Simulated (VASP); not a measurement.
Computed with r2SCAN meta-GGA, VASP's PBE PAW potentials (set 64) (plane waves; VASP).

Input for VASP

### POSCAR
```
SrSnO3
1
   -2.8410023082     2.8410023082     4.1220760386
    2.8410023082    -2.8410023082     4.1220760386
    2.8410023082     2.8410023082    -4.1220760386
Sr Sn O
2 2 6
Direct
  0.7500000000   0.2500000000   0.5000000000
  0.2500000000   0.7500000000   0.5000000000
  1.0000000000   0.0000000000   0.0000000000
  0.5000000000   0.5000000000   0.0000000000
  0.3027057622   0.8027057622   0.1054115243
  0.6972942378   0.1972942378   0.8945884757
  0.8027057622   0.6972942378   0.5000000000
  0.1972942378   0.3027057622   0.5000000000
  0.2500000000   0.2500000000   0.0000000000
  0.7500000000   0.7500000000   0.0000000000
```

**INCAR**
```
LPEAD = T
NELM = 100   ! most electronic steps
LASPH = T   ! aspherical one-centre terms
LREAL = F
METAGGA = R2SCAN
ALGO = Normal   ! blocked Davidson
LMIXTAU = T
ISMEAR = 0   ! Gaussian
CSHIFT = 0.1
NBANDS = 150
EDIFF = 1E-7   ! SCF stop (eV)
LCHARG = F
PREC = Accurate
SYSTEM = SrSnO3
ENCUT = 520   ! plane-wave cut-off (eV)
NEDOS = 1001   ! DOS grid
SIGMA = 0.01   ! width (eV)
LWAVE = F
LMAXMIX = 4   ! l cut-off of mixed one-centre charges
LOPTICS = T
```

### KPOINTS
```
Automatic mesh
0
Gamma
7 7 7
0 0 0
```

POTCAR, in this order: Sr_sv Sn_d O (PBE.64 set). Program: vasp_std.

Output of the run:

**OSZICAR**
```
       N       E                     dE             d eps       ncg     rms          rms(c)
DAV:   1     0.789210253453E+03    0.78921E+03   -0.31150E+04 16240   0.763E+02
DAV:   2    -0.279788682589E+02   -0.81719E+03   -0.69578E+03 12872   0.278E+02
DAV:   3    -0.165035947357E+03   -0.13706E+03   -0.13261E+03 13788   0.876E+01
DAV:   4    -0.172905438822E+03   -0.78695E+01   -0.77183E+01 18320   0.190E+01
DAV:   5    -0.173036381051E+03   -0.13094E+00   -0.13082E+00 14480   0.244E+00    0.252E+01
DAV:   6    -0.144852607016E+03    0.28184E+02   -0.20347E+00 19016   0.213E+01    0.173E+01
DAV:   7    -0.138475899345E+03    0.63767E+01   -0.32888E+00 14248   0.523E+00    0.859E+00
DAV:   8    -0.148084561794E+03   -0.96087E+01   -0.11947E+00 13016   0.365E+00    0.345E+00
DAV:   9    -0.139437342776E+03    0.86472E+01   -0.52080E-01 13352   0.231E+00    0.853E-01
DAV:  10    -0.140136928167E+03   -0.69959E+00   -0.20927E-01 12830   0.143E+00    0.944E-01
DAV:  11    -0.140194072209E+03   -0.57144E-01   -0.19890E-02 14376   0.390E-01    0.656E-01
DAV:  12    -0.140364432734E+03   -0.17036E+00   -0.56788E-02 12960   0.703E-01    0.306E-01
DAV:  13    -0.140350535744E+03    0.13897E-01   -0.25950E-02 13288   0.527E-01    0.503E-02
DAV:  14    -0.140367237927E+03   -0.16702E-01   -0.43837E-03 13624   0.174E-01    0.758E-02
DAV:  15    -0.140366405465E+03    0.83246E-03   -0.72163E-04 13584   0.782E-02    0.668E-02
DAV:  16    -0.140367191572E+03   -0.78611E-03   -0.35859E-04 13216   0.610E-02    0.306E-02
DAV:  17    -0.140367462311E+03   -0.27074E-03   -0.99545E-05 13464   0.405E-02    0.113E-02
DAV:  18    -0.140367448202E+03    0.14110E-04   -0.15082E-05 13872   0.109E-02    0.113E-02
DAV:  19    -0.140367459292E+03   -0.11090E-04   -0.66070E-06 13024   0.829E-03    0.501E-03
DAV:  20    -0.140367451411E+03    0.78807E-05   -0.21292E-06 13584   0.415E-03    0.444E-03
DAV:  21    -0.140367462943E+03   -0.11532E-04   -0.69065E-06 12816   0.781E-03    0.126E-03
DAV:  22    -0.140367468197E+03   -0.52538E-05   -0.25763E-07 13208   0.165E-03    0.117E-03
DAV:  23    -0.140367469550E+03   -0.13527E-05   -0.96354E-08 11968   0.106E-03    0.270E-04
DAV:  24    -0.140367470503E+03   -0.95293E-06   -0.56401E-08 11400   0.722E-04    0.470E-04
DAV:  25    -0.140367470811E+03   -0.30860E-06   -0.54947E-08 11400   0.718E-04    0.107E-04
DAV:  26    -0.140367471264E+03   -0.45239E-06   -0.71960E-09  7480   0.250E-04    0.188E-04
DAV:  27    -0.140367471260E+03    0.40236E-08   -0.64509E-10  7088   0.734E-05
   1 F= -.14036747E+03 E0= -.14036747E+03  d E =-.461986E-32
 imaginary and real dielectric function
```

File OUTCAR:
```
------------------------ aborting loop because EDIFF is reached ----------------------------------------
  FORCE on cell =-STRESS in cart. coord.  units (eV):
  Direction    XX          YY          ZZ          XY          YZ          ZX
  --------------------------------------------------------------------------------------
  Total        0.0776988      0.0776988     -0.0091044      0.0000000     -0.0000000      0.0000000
  in kB        0.9354184      0.9354184     -0.1096080      0.0000000     -0.0000000      0.0000000
  external PRESSURE =       0.5870763 kB  Pullay stress =       0.0000000 kB
  volume of cell :      133.08
      direct lattice vectors                 reciprocal lattice vectors
    -2.841002308  2.841002308  4.122076039     0.000000000  0.175994225  0.121298102
     2.841002308 -2.841002308  4.122076039     0.175994225  0.000000000  0.121298102
     2.841002308  2.841002308 -4.122076039     0.175994225  0.175994225  0.000000000
 POSITION                                       TOTAL-FORCE (eV/Angst)
 -----------------------------------------------------------------------------------
      0.00000      2.84100      2.06104         0.000000     -0.000000      0.000000
      2.84100      0.00000      2.06104         0.000000     -0.000000      0.000000
      0.00000      0.00000      0.00000         0.000000     -0.000000      0.000000
      0.00000      0.00000      4.12208         0.000000     -0.000000      0.000000
      1.71998     -1.12103      4.12208        -0.007325     -0.007325      0.000000
      1.12103      3.96203     -0.00000         0.007325      0.007325     -0.000000
      1.12103      1.71998      4.12208         0.007325     -0.007325     -0.000000
      1.71998      1.12103      0.00000        -0.007325      0.007325      0.000000
      0.00000      0.00000      2.06104         0.000000     -0.000000      0.000000
      0.00000      0.00000      6.18311         0.000000     -0.000000      0.000000
 -----------------------------------------------------------------------------------
    total drift:                               -0.000000      0.000000     -0.000000
  FREE ENERGIE OF THE ION-ELECTRON SYSTEM (eV)
  ---------------------------------------------------
  free  energy   TOTEN  =      -140.3674712597 eV

  energy  without entropy=     -140.3674712597  energy(sigma->0) =     -140.36747126

 plasma frequency squared (from intraband transitions) (eV^2)
  --------------------------------------------------------------------------------------
       0.000       0.000       0.000
       0.000       0.000       0.000
       0.000       0.000       0.000

 plasma frequency squared (from interband transitions, int dw w eps(2)(w)) (eV^2)
  --------------------------------------------------------------------------------------
     630.613       0.000       0.000       0.000       0.000      -0.000
       0.000      -0.000     630.613       0.000      -0.000       0.000
       0.000       0.000      -0.000      -0.000     631.543       0.000
```
(Selected blocks of OUTCAR.)

The dielectric response may not be converged in the k-mesh; for small gaps it tends to come out too large.

The structure comes from a computed database's SrSnO3 entry (I4/mcm); how it stands against other phases isn't given here. It was relaxed first.
